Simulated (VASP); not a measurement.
Ga₂SbN (ordered alloy on zincblende lattice): gaps by functional in VASP

```
N Sb Ga
1.0
     1.86183    1.07493    6.44658
    -1.86183    1.07493    6.44658
     0.00000   -2.14985    6.44658
N Sb Ga
1 1 2
Cartesian
  0.0000 0.0000 0.0239
  0.0000 0.0000 9.7492
  0.0000 0.0000 12.4482
  0.0000 0.0000 1.9533
```

All runs share this cell. Band v is the last that the valence electrons fill when counted band by band, and c is the next. A negative gap between them is a band overlap, as in a metal.

```csv
level,gap (eV),least direct gap (eV),pressure (GPa)
PBE,-1.55,0.00,3.2
LDA,-1.54,0.00,-2.7
PBEsol,-1.55,0.00,-0.5
```

Cost: 3 timed runs behind this (inputs of 4 atoms) took 10 to 14 min of wall time each, on one MPI rank of Intel Xeon Platinum 8488C. The hosts were shared with other jobs.
